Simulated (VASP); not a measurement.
```xyz
3
Lattice="0.0000 2.7659 2.7659 2.7659 0.0000 2.7659 2.7659 2.7659 0.0000" Properties=species:S:1:pos:R:3 pbc="T T T"
Na     1.3829     1.3829     1.3829
Na     4.1488     4.1488     4.1488
O      0.0000     0.0000     0.0000
```

All values below come from PBEsol GGA, VASP's PBE PAW potentials (set 64) (plane waves; VASP). Numerical set-up: 520 eV cut-off, 9×9×9 Γ-centred mesh, tetrahedra with Blöchl corrections, potentials Na_pv O.

Problem. Tabulate the total density of states (states/eV per cell) against energy (eV; zero at the valence-band maximum or, without a gap, the Fermi level).

Solution. 
```
E (eV) | DOS (states/eV)
    -9.94 |  0.00
    -9.34 |  0.00
    -8.62 |  0.00
    -8.02 |  0.00
    -7.42 |  0.00
    -6.70 |  0.00
    -6.10 |  0.00
    -5.50 |  0.00
    -4.78 |  0.00
    -4.18 |  0.00
    -3.58 |  0.00
    -2.86 |  0.00
    -2.26 |  0.00
    -1.66 |  0.00
    -0.94 | ################## 2.56
    -0.34 | ############################## 4.33
     0.26 |  0.00
     0.98 |  0.00
     1.58 |  0.00
     2.18 |  0.01
     2.90 | # 0.10
     3.50 | # 0.19
     4.10 | ## 0.31
     4.82 | ####### 1.06
     5.42 | ############ 1.71
```
Within 2 eV below the valence-band maximum the largest weight inside VASP's projection spheres is O p.

The compound is Na2O in the antifluorite structure. It was relaxed first.
